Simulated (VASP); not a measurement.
# BaO in VASP 6.6.1, single-point calculation

INCAR

```
GGA = PE
ISMEAR = -1
IBRION = -1
NELM = 86
EDIFF = 1E-7
SGIMA = 0.02
PREC = Accurate
LREAL = .FALSE.
NBANDS = 15
ISIF = 2
LWAVE = .FALSE.
LASPH = .TRUE.
LCHARG = .FALSE.
ENCUT = 520
NSW = 0
```

KPOINTS

```
KPOINTS created by Atomic Simulation Environment
0
Gamma
8 8 8
0 0 0
```

POSCAR

```
Ba O
 1.0000000000000000
     0.0000000000000000    2.6610649742999999    2.6610649742999999
     2.6610649742999999    0.0000000000000000    2.6610649742999999
     2.6610649742999999    2.6610649742999999    0.0000000000000000
 Ba  O
   1   1
Cartesian
  0.0000000000000000  0.0000000000000000  0.0000000000000000
  2.6610649742999999  2.6610649742999999  2.6610649742999999
```

The recommended PBE PAW datasets give the neutral cell 16 valence electrons.

Command

```
mpirun -np 1 vasp_std
```

OSZICAR

```
N       E                     dE             d eps       ncg     rms          rms(c)
DAV:   1     0.760261507177E+02    0.76026E+02   -0.80063E+03   870   0.101E+03
DAV:   2    -0.105774753056E+02   -0.86604E+02   -0.76857E+02  1224   0.203E+02
DAV:   3    -0.141881480362E+02   -0.36107E+01   -0.35888E+01  1070   0.414E+01
DAV:   4    -0.142338818470E+02   -0.45734E-01   -0.45729E-01  1045   0.489E+00
DAV:   5    -0.142346966297E+02   -0.81478E-03   -0.81478E-03  1061   0.574E-01    0.103E+01
DAV:   6    -0.117248031427E+02    0.25099E+01   -0.83564E+00   905   0.239E+01    0.669E+00
DAV:   7    -0.115486145621E+02    0.17619E+00   -0.52385E-01   969   0.596E+00    0.271E+00
DAV:   8    -0.115242082001E+02    0.24406E-01   -0.83341E-02  1080   0.298E+00    0.560E-01
DAV:   9    -0.115255174783E+02   -0.13093E-02   -0.80968E-03   989   0.870E-01    0.149E-01
DAV:  10    -0.115265040371E+02   -0.98656E-03   -0.19619E-03   947   0.353E-01    0.426E-02
DAV:  11    -0.115264973441E+02    0.66930E-05   -0.14647E-04  1038   0.112E-01    0.215E-02
DAV:  12    -0.115265003315E+02   -0.29874E-05   -0.21039E-05   968   0.434E-02    0.402E-03
DAV:  13    -0.115265008363E+02   -0.50481E-06   -0.18315E-06  1095   0.110E-02    0.185E-03
DAV:  14    -0.115265008498E+02   -0.13551E-07   -0.26776E-07   968   0.507E-03
   1 F= -.11526501E+02 E0= -.11524395E+02  d E =-.421253E-02
```

Standard output (part)

```
POSCAR found type information on POSCAR BaO
 POSCAR found :  2 types and       2 ions
 LDA part: xc-table for (Slater+PW92), standard interpolation
 POSCAR, INCAR and KPOINTS ok, starting setup
 WAVECAR not read
 entering main loop
```

From OUTCAR

```
k-points           NKPTS =     29   k-points in BZ     NKDIM =     29   number of bands    NBANDS=     15

   NELECT =      16.0000    total number of electrons

   dimension x,y,z NGX =    28 NGY =   28 NGZ =   28
   dimension x,y,z NGXF=    56 NGYF=   56 NGZF=   56

  energy-cutoff  :      520.00
  volume of cell :       37.69
      direct lattice vectors                 reciprocal lattice vectors
     0.000000000  2.661064974  2.661064974    -0.187894698  0.187894698  0.187894698
     2.661064974  0.000000000  2.661064974     0.187894698 -0.187894698  0.187894698
     2.661064974  2.661064974  0.000000000     0.187894698  0.187894698 -0.187894698

 k-points in reciprocal lattice and weights: KPOINTS created by Atomic Simulation Env
   0.00000000  0.00000000  0.00000000       0.002
   0.12500000  0.00000000  0.00000000       0.016
   0.25000000  0.00000000  0.00000000       0.016
   0.37500000  0.00000000  0.00000000       0.016
   0.50000000  0.00000000  0.00000000       0.008
   0.12500000  0.12500000  0.00000000       0.012
   0.25000000  0.12500000  0.00000000       0.047
   0.37500000  0.12500000  0.00000000       0.047
   ...

 E-fermi :   3.7571

 k-point     1 :       0.0000    0.0000    0.0000
  band No.  band energies     occupation
      1     -23.2289      2.00000
      2     -12.5993      2.00000
      3      -7.4490      2.00000
      4      -7.4490      2.00000
      5      -7.4490      2.00000
      6       2.1099      1.99947
      7       2.1099      1.99947
      8       2.1099      1.99947
      9       6.8747      0.00000
     10       7.3502      0.00000
     11       7.3502      0.00000
     12       7.3502      0.00000
     13       9.9367      0.00000
     14       9.9367      0.00000
     15      12.7926      0.00000

 k-point     2 :       0.1250    0.0000    0.0000
  band No.  band energies     occupation
      1     -23.1702      2.00000
      2     -12.7596      2.00000
      3      -7.4901      2.00000
      4      -7.4714      2.00000
      5      -7.4714      2.00000
      6       1.7491      1.99991
      7       1.8579      1.99985
      8       1.8579      1.99985
      9       7.1701      0.00000
     10       7.6207      0.00000
     11       7.6828      0.00000
     12       7.6828      0.00000
     13      10.4257      0.00000
     14      10.4257      0.00000
     15      13.8829      0.00000

 k-point     3 :       0.2500    0.0000    0.0000
  band No.  band energies     occupation
      1     -23.0230      2.00000
      2     -13.1478      2.00000
      3      -7.5811      2.00000
      4      -7.5236      2.00000
      5      -7.5236      2.00000
      6       1.0565      2.00000
      7       1.3291      1.99999
      8       1.3291      1.99999
      9       7.1759      0.00000
     10       8.5892      0.00000
     11       8.5892      0.00000
     12       9.2793      0.00000
     13      11.6187      0.00000
     14      11.6187      0.00000
     15      16.2771      0.00000

 ...

  Total        3.7403164      3.7403164      3.7403164      0.0000000      0.0000000      0.0000000
  in kB      159.0092866    159.0092866    159.0092866      0.0000000      0.0000000      0.0000000
  external PRESSURE =     159.0092866 kB  Pullay stress =       0.0000000 kB

 POSITION                                       TOTAL-FORCE (eV/Angst)
 -----------------------------------------------------------------------------------
      0.00000      0.00000      0.00000         0.000000      0.000000      0.000000
      2.66106      2.66106      2.66106        -0.000000     -0.000000     -0.000000
 -----------------------------------------------------------------------------------
    total drift:                                0.000000      0.000000      0.000000

  FREE ENERGIE OF THE ION-ELECTRON SYSTEM (eV)
  ---------------------------------------------------
  free  energy   TOTEN  =       -11.5265008498 eV

  energy  without entropy=      -11.5222883192  energy(sigma->0) =      -11.52439458
```

It converged. Results: gap between bands v and c on the k mesh 1.48 eV; least direct gap on the k mesh 1.48 eV; pressure 15.9 GPa. Band v is the last that the valence electrons fill when counted band by band, and c is the next.

One setting is odd (misspelt tag), but here it hardly changes the result.

On sound settings PBE gives a gap of 1.47 eV on its mesh and a pressure of 15.9 GPa for the intended cell. This run's energy (σ→0) differs from it by 1 meV an atom.

The run took about 13 s on one core of a shared host (Intel Xeon Platinum 8488C) and held 0.16 GiB at most.
